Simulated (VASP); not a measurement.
OSZICAR of a VASP run on Al (fcc):

### OSZICAR
```
       N       E                     dE             d eps       ncg     rms          rms(c)
DAV:   1    -0.238763845055E+01   -0.23876E+01   -0.73328E+02  1200   0.251E+02
DAV:   2    -0.375132163987E+01   -0.13637E+01   -0.12837E+01  1455   0.264E+01
DAV:   3    -0.375935218114E+01   -0.80305E-02   -0.80284E-02  1280   0.220E+00
DAV:   4    -0.375937410319E+01   -0.21922E-04   -0.21923E-04  1470   0.117E-01
DAV:   5    -0.375937422548E+01   -0.12229E-06   -0.12178E-06  1360   0.652E-03    0.135E+00
DAV:   6    -0.374589377702E+01    0.13480E-01   -0.15798E-03  1250   0.295E-01    0.785E-01
DAV:   7    -0.373604807909E+01    0.98457E-02   -0.47708E-03  1245   0.478E-01    0.151E-01
DAV:   8    -0.373604512590E+01    0.29532E-05   -0.24807E-05  1310   0.533E-02    0.100E-02
DAV:   9    -0.373604346712E+01    0.16588E-05   -0.10409E-06  1305   0.714E-03    0.121E-03
DAV:  10    -0.373604314950E+01    0.31762E-06   -0.51838E-09  1380   0.776E-04    0.971E-04
DAV:  11    -0.373604307792E+01    0.71586E-07   -0.18993E-10   835   0.141E-04    0.623E-05
DAV:  12    -0.373604308427E+01   -0.63544E-08   -0.14150E-11   675   0.297E-05
   1 F= -.37360431E+01 E0= -.37361308E+01  d E =-.373604E+01
```

Which electronic solver shows in the log?

It is blocked Davidson (ALGO = Normal, or the opening steps of other solvers). The INCAR had ALGO = Normal.

Can the final energy be trusted as converged?

The run converged. It stopped with EDIFF = 1E-8, NELM = 100, NSW = 30 and EDIFFG = -0.001 after 1 ionic step (PBE GGA, plane waves, VASP's PBE PAW potentials (set 64)).

The compound is Al in the fcc structure. This cell is one point of a volume scan, at 0.98 of the reference volume.
